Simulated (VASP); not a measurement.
The cell holds one NaF (rock salt) (110) slab, with vacuum along c, ions free to move until forces fall under 0.03 eV/Å, no reconstruction beyond this cell, dipole correction on. Ionisation potential and electron affinity count from the cell's own band edges, surface states included.

Here is the system:

```xyz
12
Lattice="3.3196 0.0000 0.0000 0.0000 4.6946 0.0000 0.0000 0.0000 25.1681" Properties=species:S:1:pos:R:3 pbc="T T T"
Na     0.0000     0.0000     8.5154
Na     1.6598     2.3473    10.0235
Na     0.0000     0.0000    11.7632
Na     1.6598     2.3473    13.4049
Na     0.0000     0.0000    15.1447
Na     1.6598     2.3473    16.6528
F      1.6598     0.0000    10.0461
F      0.0000     2.3473     8.4687
F      1.6598     0.0000    13.4097
F      0.0000     2.3473    11.7584
F      1.6598     0.0000    16.6995
F      0.0000     2.3473    15.1220
```

The numbers are results of PBE GGA, VASP's PBE PAW potentials (set 64) (plane waves; VASP), not measurements. Settings: 450 eV cut-off, 6×4×1 Γ-centred mesh, Gaussian smearing of 0.050 eV, potentials Na_pv F.

Slab and bulk use different k-meshes, so the surface energy is good to a few per cent at best.

Q: Predict its surface energy, ionisation potential, electron affinity, band gap (on the k-mesh).

A: 
The surface energy is 38 meV/Å² and the ionisation potential comes out as 6.21 eV. The electron affinity is 1.39 eV and the band gap (on the k-mesh) comes out as 4.82 eV.

The cell is a thin slab with vacuum, built from NaF (rock salt): (110) face.
